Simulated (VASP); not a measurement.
# Gap, carriers and strain in SnTe2, part 2 of 3

Aim: the gap of SnTe2, the masses at its band edges and their response to strain. The cell is generated by rule, not measured, and may not be a known phase.

VASP 6.6.1, plane waves and PAW; the level of theory is named at each step.

Still holding for the runs below: The k-mesh is coarse for a metal.

So far. Step 3 (Bands on a dense mesh): At -1.9 GPa the cell is away from the equilibrium volume of this level: left free, it would shrink.

The structure was built from a prototype and need not be the compound's stable phase.

### Step 4. Bands with spin-orbit coupling

This step: PBE, spin-orbit coupling; plane waves and PAW (Sn_d, Te); invented cell (VASP 6.6.1).

Spin-orbit coupling can split and shift the band edges, more so for heavy elements, so the bands are solved again with spinors.

INCAR

```
SYSTEM = SnTe2
PREC = Accurate
ENCUT = 400
EDIFF = 1E-06
NELM = 100
ISMEAR = 0
SIGMA = 0.02
LREAL = .FALSE.
ALGO = Normal
GGA = PE
LNONCOLLINEAR = .TRUE.
MAGMOM = 0 0 0 0 0 0 0 0 0
NBANDS = 38
GGA_COMPAT = .FALSE.
LASPH = .TRUE.
LSORBIT = .TRUE.
LORBIT = 11
LWAVE = .FALSE.
LCHARG = .FALSE.
KPAR = 4
ISIF = 2
```

POSCAR

```
SnTe2
1.0
    0.0000000000      3.7948100000      3.7948100000
    3.7948100000      0.0000000000      3.7948100000
    3.7948100000      3.7948100000      0.0000000000
Sn Te
1 2
Direct
    0.0000000000      0.0000000000      0.0000000000
    0.2500000000      0.2500000000      0.2500000000
    0.7500000000      0.7500000000      0.7500000000
```

KPOINTS

```
Automatic mesh
0
Gamma
6 6 6
0 0 0
```

KPOINTS_OPT

```
Line mode
16
Line-mode
Reciprocal
  0.00000000   0.00000000   0.00000000 GAMMA
  0.50000000   0.00000000   0.50000000 X

  0.50000000   0.00000000   0.50000000 X
  0.50000000   0.25000000   0.75000000 W

  0.50000000   0.25000000   0.75000000 W
  0.37500000   0.37500000   0.75000000 K

  0.37500000   0.37500000   0.75000000 K
  0.00000000   0.00000000   0.00000000 GAMMA

  0.00000000   0.00000000   0.00000000 GAMMA
  0.50000000   0.50000000   0.50000000 L

  0.50000000   0.50000000   0.50000000 L
  0.62500000   0.25000000   0.62500000 U

  0.62500000   0.25000000   0.62500000 U
  0.50000000   0.25000000   0.75000000 W

  0.50000000   0.25000000   0.75000000 W
  0.50000000   0.50000000   0.50000000 L

  0.50000000   0.50000000   0.50000000 L
  0.37500000   0.37500000   0.75000000 K

  0.62500000   0.25000000   0.62500000 U
  0.50000000   0.00000000   0.50000000 X
```

The projector-augmented-wave data sets are Sn_d and Te (PBE family, release 64).

Started as:

```bash
$ mpirun -np 4 vasp_ncl
```

The log of the run:

```text
[... set-up lines as in an earlier step ...]
 entering main loop
       N       E                     dE             d eps       ncg     rms          rms(c)
DAV:   1     0.189578157583E+03    0.18958E+03   -0.95740E+03  1228   0.115E+03
DAV:   2     0.156582642553E+02   -0.17392E+03   -0.16675E+03  1286   0.303E+02
DAV:   3    -0.879638123171E+01   -0.24455E+02   -0.23614E+02  1490   0.121E+02
DAV:   4    -0.100437493870E+02   -0.12474E+01   -0.12320E+01  1384   0.295E+01
DAV:   5    -0.100946235448E+02   -0.50874E-01   -0.50860E-01  1730   0.596E+00    0.577E+00
DAV:   6    -0.100675223164E+02    0.27101E-01   -0.55003E-02  1528   0.234E+00    0.375E+00
DAV:   7    -0.100683352245E+02   -0.81291E-03   -0.21150E-02  1490   0.853E-01    0.201E+00
DAV:   8    -0.100696296670E+02   -0.12944E-02   -0.18124E-03  1448   0.287E-01    0.185E-01
DAV:   9    -0.100695222461E+02    0.10742E-03   -0.77790E-04  1562   0.302E-01    0.738E-02
DAV:  10    -0.100696669047E+02   -0.14466E-03   -0.17678E-04  1344   0.716E-02    0.374E-02
DAV:  11    -0.100696883429E+02   -0.21438E-04   -0.10862E-05  1502   0.219E-02    0.206E-02
DAV:  12    -0.100697082734E+02   -0.19931E-04   -0.21534E-05  1178   0.186E-02    0.806E-03
DAV:  13    -0.100697112231E+02   -0.29498E-05   -0.22744E-06  1148   0.934E-03    0.366E-03
DAV:  14    -0.100697121682E+02   -0.94510E-06   -0.18361E-06  1032   0.643E-03
   1 F= -.10069712E+02 E0= -.10068967E+02  d E =-.149084E-02  mag=    -0.0000     0.0000     0.0000
 Start KPOINTS_OPT (optional k-point list driver)
k-point batch [1-16\160]
       N       E                     dE             ncg
DAV:   1     0.550540358823E+03   -0.35567E+04     1216
DAV:   2    -0.219330415796E+04   -0.27438E+04     1264
DAV:   3    -0.258793581616E+04   -0.39463E+03     1416
DAV:   4    -0.261040024947E+04   -0.22464E+02     1392
DAV:   5    -0.261126380426E+04   -0.86355E+00     1634
DAV:   6    -0.261128274291E+04   -0.18939E-01     1632
DAV:   7    -0.261128336586E+04   -0.62295E-03     1722
DAV:   8    -0.261128337166E+04   -0.58073E-05     1536
DAV:   9    -0.261128337178E+04   -0.11302E-06      848
[...]
k-point batch [145-160\160]
       N       E                     dE             ncg
DAV:   1     0.561872949478E+03   -0.89412E+04     1230
DAV:   2    -0.221255781806E+04   -0.27744E+04     1280
DAV:   3    -0.261273510937E+04   -0.40018E+03     1490
DAV:   4    -0.263227313804E+04   -0.19538E+02     1416
DAV:   5    -0.263307578515E+04   -0.80265E+00     1728
DAV:   6    -0.263309113717E+04   -0.15352E-01     1672
DAV:   7    -0.263309167554E+04   -0.53837E-03     1770
DAV:   8    -0.263309168016E+04   -0.46275E-05     1528
DAV:   9    -0.263309168029E+04   -0.12344E-06      926
```

Wall time 3.8 min (4 MPI ranks of Intel Xeon Platinum 8259CL at 2.50GHz (Skylake/Cascade Lake), shared host); peak memory 1.8 GiB.

Parts of OUTCAR (step 4):

```text
The static configuration has the point symmetry O_h .

 Found     16 irreducible k-points:

   k-points           NKPTS =     16   k-points in BZ     NKDIM =     16   number of bands    NBANDS=     38

   NELECT =      26.0000    total number of electrons

 E-fermi :   4.8030

 k-point     1 :       0.0000    0.0000    0.0000
  band No.  band energies     occupation
    ...
     24       3.0132      1.00000
     25       3.7141      1.00000
     26       3.7141      1.00000
     27       3.7141      1.00000
     28       3.7141      1.00000
     29       6.0057      0.00000
     30       6.0057      0.00000
     31       6.5888      0.00000
     32       6.5888      0.00000
     33       6.5888      0.00000
    ...

 k-point     2 :       0.1667    0.0000    0.0000
  band No.  band energies     occupation
    ...
     24       3.1334      1.00000
     25       3.6606      1.00000
     26       3.6606      1.00000
     27       4.5073      1.00000
     28       4.5073      1.00000
     29       6.2805      0.00000
     30       6.2805      0.00000
     31       6.6720      0.00000
     32       6.6720      0.00000
     33       6.7652      0.00000
    ...

  Total       -1.1501294     -1.1501294     -1.1501294      0.0000000      0.0000000      0.0000000
  in kB      -16.8599851    -16.8599851    -16.8599851      0.0000000      0.0000000      0.0000000
  external PRESSURE =     -16.8599851 kB  Pullay stress =       0.0000000 kB

 POSITION                                       TOTAL-FORCE (eV/Angst)
 -----------------------------------------------------------------------------------
      0.00000      0.00000      0.00000        -0.000000     -0.000000     -0.000000
      1.89741      1.89741      1.89741         0.000000      0.000000     -0.000000
      5.69222      5.69222      5.69222        -0.000000     -0.000000      0.000000
 -----------------------------------------------------------------------------------
    total drift:                                0.000000      0.000000      0.000000

  FREE ENERGIE OF THE ION-ELECTRON SYSTEM (eV)
  ---------------------------------------------------
  free  energy   TOTEN  =       -10.0697121682 eV

  energy  without entropy=      -10.0682213286  energy(sigma->0) =      -10.06896675

 Spin-Orbit-Coupling matrix elements
 Ion:    1  E_soc:     -0.0841811
 Ion:    2  E_soc:     -0.3074107
 Ion:    3  E_soc:     -0.3074107

 total charge
# of ion       s       p       d       tot
------------------------------------------
    1        1.355   0.694   9.981  12.031
    2        1.413   1.840   0.021   3.274
    3        1.413   1.840   0.021   3.274
--------------------------------------------------
tot          4.182   4.374  10.024  18.579

 magnetization (x)
# of ion       s       p       d       tot
------------------------------------------
    1        0.000   0.000   0.000   0.000
    2       -0.000  -0.000  -0.000  -0.000
    3       -0.000  -0.000  -0.000  -0.000
--------------------------------------------------
tot         -0.000  -0.000  -0.000  -0.000

 magnetization (y)
# of ion       s       p       d       tot
------------------------------------------
    1        0.000   0.000  -0.000   0.000
    2        0.000   0.000  -0.000  -0.000
    3        0.000   0.000  -0.000  -0.000
--------------------------------------------------
tot          0.000   0.000  -0.000  -0.000

 magnetization (z)
# of ion       s       p       d       tot
------------------------------------------
    1        0.000  -0.000  -0.000  -0.000
    2        0.000   0.000   0.000   0.000
    3        0.000   0.000   0.000   0.000
--------------------------------------------------
tot          0.000   0.000  -0.000   0.000

[... 7 parts as in an earlier step ...]

[... 5 further parts left out ...]
```

LASPH is switched on together with spin-orbit coupling, so the change from the scalar run holds both.

Numbers from this step:

- SCF cycles: 14
- bands: 38
- irreducible k-points: 16
- free energy (TOTEN): -10.07 eV
- energy at zero smearing: -10.07 eV
- Fermi energy: 4.803 eV
- pressure: -1.686 GPa

The spin moment in the PAW sphere vanishes on all atoms.

On-site spin-orbit energy by atom:

| atom | on-site spin-orbit energy (eV) |
| --- | --- |
| Sn1 | -0.084 |
| Te2 | -0.307 |
| Te3 | -0.307 |

The electronic bands at the labelled points (eV, zero at the Fermi level; # counts the bands kept):

| point | #9 | #10 | #11 | #12 | #13 | #14 | #15 | #16 |
| --- | --- | --- | --- | --- | --- | --- | --- | --- |
| Γ | -1.79 | -1.79 | -1.09 | -1.09 | -1.09 | -1.09 | 1.20 | 1.20 |
| 0.53 of the way | -0.89 | -0.89 | -0.45 | -0.45 | -0.04 | -0.04 | 1.16 | 1.16 |
| X | 0.06 | 0.06 | 0.66 | 0.66 | 0.88 | 0.88 | 1.83 | 1.83 |
| 0.53 of the way | -0.88 | -0.88 | 0.46 | 0.46 | 0.79 | 0.79 | 2.66 | 2.66 |
| W | -0.93 | -0.93 | 0.55 | 0.55 | 0.69 | 0.69 | 2.44 | 2.44 |
| 0.47 of the way | -0.93 | -0.93 | 0.28 | 0.28 | 0.70 | 0.70 | 2.62 | 2.62 |
| K | -0.85 | -0.85 | -0.22 | -0.22 | 0.71 | 0.71 | 2.92 | 2.92 |
| 0.47 of the way | -1.71 | -1.71 | -0.44 | -0.44 | 0.05 | 0.05 | 1.95 | 1.95 |
| Γ | -1.79 | -1.79 | -1.09 | -1.09 | -1.09 | -1.09 | 1.20 | 1.20 |
| 0.47 of the way | -1.73 | -1.73 | -1.22 | -1.22 | 0.04 | 0.04 | 1.79 | 1.79 |
| L | -2.01 | -2.01 | -1.51 | -1.51 | 0.47 | 0.47 | 2.78 | 2.78 |
| 0.47 of the way | -1.17 | -1.17 | -0.56 | -0.56 | 0.07 | 0.07 | 2.87 | 2.87 |
| U | -0.85 | -0.85 | -0.22 | -0.22 | 0.71 | 0.71 | 2.92 | 2.92 |
| 0.47 of the way | -0.93 | -0.93 | 0.20 | 0.20 | 0.70 | 0.70 | 2.66 | 2.66 |
| W | -0.93 | -0.93 | 0.55 | 0.55 | 0.69 | 0.69 | 2.44 | 2.44 |
| 0.53 of the way | -0.87 | -0.87 | -0.42 | -0.42 | 0.01 | 0.01 | 2.78 | 2.78 |
| L | -2.01 | -2.01 | -1.51 | -1.51 | 0.47 | 0.47 | 2.78 | 2.78 |
| 0.53 of the way | -1.04 | -1.04 | -0.41 | -0.41 | 0.03 | 0.03 | 2.88 | 2.88 |
| K | -0.85 | -0.85 | -0.22 | -0.22 | 0.71 | 0.71 | 2.92 | 2.92 |
| jump to U | -0.85 | -0.85 | -0.22 | -0.22 | 0.71 | 0.71 | 2.92 | 2.92 |
| 0.47 of the way | -0.34 | -0.34 | 0.27 | 0.27 | 0.83 | 0.83 | 2.47 | 2.47 |
| X | 0.06 | 0.06 | 0.66 | 0.66 | 0.88 | 0.88 | 1.83 | 1.83 |

Of the projections kept (Sn, Te), the largest for each band there; the rest of the weight can lie on other orbitals:

| point | #9 | #10 | #11 | #12 | #13 | #14 | #15 | #16 |
| --- | --- | --- | --- | --- | --- | --- | --- | --- |
| Γ | Te 0.64 | Te 0.64 | Te 0.57 | Te 0.57 | Te 0.57 | Te 0.57 | Te 0.55 | Te 0.55 |
| X | Te 0.97 | Te 0.97 | Te 0.97 | Te 0.97 | Te 0.99 | Te 0.99 | Sn 0.75 | Sn 0.75 |
| W | Te 0.63 | Te 0.63 | Te 0.96 | Te 0.96 | Te 0.99 | Te 0.99 | Sn 0.78 | Sn 0.78 |
| K | Te 0.68 | Te 0.68 | Te 0.94 | Te 0.94 | Te 0.98 | Te 0.98 | Sn 0.68 | Sn 0.68 |
| Γ | Te 0.64 | Te 0.64 | Te 0.57 | Te 0.57 | Te 0.57 | Te 0.57 | Te 0.55 | Te 0.55 |
| L | Te 0.95 | Te 0.95 | Te 0.96 | Te 0.96 | Te 0.74 | Te 0.74 | Sn 0.59 | Sn 0.59 |

### Step 5. Orbitals for bands with HSE06

This step: PBE; plane waves and PAW (Sn_d, Te); invented cell (VASP 6.6.1).

The hybrid starts from PBE orbitals, which saves many expensive cycles.

INCAR

```
SYSTEM = SnTe2
PREC = Accurate
ENCUT = 400
EDIFF = 1E-05
NELM = 100
ISMEAR = 0
SIGMA = 0.02
LREAL = .FALSE.
ALGO = Normal
GGA = PE
NBANDS = 19
LORBIT = 11
LWAVE = .TRUE.
LCHARG = .FALSE.
KPAR = 4
```

POSCAR is that of step 4.

KPOINTS

```
Automatic mesh
0
Gamma
4 4 4
0 0 0
```

Started as:

```bash
$ mpirun -np 4 vasp_std
```

The log of the run:

```text
[... set-up lines as in an earlier step ...]
 entering main loop
       N       E                     dE             d eps       ncg     rms          rms(c)
DAV:   1     0.160741112647E+03    0.16074E+03   -0.10021E+04   304   0.117E+03
DAV:   2     0.707709664334E+01   -0.15366E+03   -0.14987E+03   334   0.290E+02
DAV:   3    -0.906550821656E+01   -0.16143E+02   -0.15897E+02   379   0.955E+01
DAV:   4    -0.967191082513E+01   -0.60640E+00   -0.59891E+00   343   0.190E+01
DAV:   5    -0.969628687089E+01   -0.24376E-01   -0.24375E-01   403   0.403E+00    0.517E+00
DAV:   6    -0.968158235823E+01    0.14705E-01   -0.48374E-02   343   0.178E+00    0.328E+00
DAV:   7    -0.968419327677E+01   -0.26109E-02   -0.34242E-02   331   0.116E+00    0.214E-01
DAV:   8    -0.968369343450E+01    0.49984E-03   -0.60611E-03   331   0.659E-01    0.894E-02
DAV:   9    -0.968390523185E+01   -0.21180E-03   -0.38511E-04   319   0.133E-01    0.317E-02
DAV:  10    -0.968391509634E+01   -0.98645E-05   -0.14802E-05   290   0.280E-02
   1 F= -.96839151E+01 E0= -.96823938E+01  d E =-.304253E-02
 writing wavefunctions
```

Wall time 8 s (4 MPI ranks); peak memory 0.78 GiB; 29 s of CPU time.

From OUTCAR (step 5):

```text
   k-points           NKPTS =      8   k-points in BZ     NKDIM =      8   number of bands    NBANDS=     19

   NELECT =      26.0000    total number of electrons

 E-fermi :   4.6874

 k-point     1 :       0.0000    0.0000    0.0000
  band No.  band energies     occupation
    ...
     10       2.3309      2.00000
     11       2.3309      2.00000
     12       3.4809      2.00000
     13       3.4809      2.00000
     14       3.4809      2.00000
     15       6.3944      0.00000
     16       6.3944      0.00000
     17       6.3944      0.00000
     18       9.6364      0.00000
     19       9.6364      0.00000

  Total       -1.0878125     -1.0878125     -1.0878125     -0.0000000      0.0000000     -0.0000000
  in kB      -15.9464691    -15.9464691    -15.9464691     -0.0000000      0.0000000     -0.0000000
  external PRESSURE =     -15.9464691 kB  Pullay stress =       0.0000000 kB

 POSITION                                       TOTAL-FORCE (eV/Angst)
 -----------------------------------------------------------------------------------
      0.00000      0.00000      0.00000         0.000000      0.000000     -0.000000
      1.89741      1.89741      1.89741         0.000000      0.000000      0.000000
      5.69222      5.69222      5.69222        -0.000000     -0.000000     -0.000000
 -----------------------------------------------------------------------------------
    total drift:                               -0.000000      0.000000      0.000000

  FREE ENERGIE OF THE ION-ELECTRON SYSTEM (eV)
  ---------------------------------------------------
  free  energy   TOTEN  =        -9.6839150963 eV

  energy  without entropy=       -9.6808725670  energy(sigma->0) =       -9.68239383

[... 6 parts as in an earlier step ...]

[... 10 further parts left out ...]
```

Numbers from this step:

```
SCF cycles              : 10
bands                   : 19
irreducible k-points    : 8
free energy (TOTEN)     : -9.684 eV
energy at zero smearing : -9.682 eV
Fermi energy            : 4.687 eV
pressure                : -1.595 GPa
```

The run ends at a pressure of -1.59 GPa.

(Continued in part 3 of 3.)

[Lines on the potential files, build, host, timing and source positions are cut from VASP's logs without a mark.]

[Logs are printed without paths, hosts, clocks, repeated set-up lines and the standing remarks that a program may print on its own settings, such as how far it seeks lower states.]

[Hosts, paths, dates, database ids (printed as entryN), source tags and the programs' standing remarks are cut or masked in the printed files.]

[In band tables of VASP the shares of atoms and orbitals are scaled to a sum of 1 inside the atoms' spheres.]
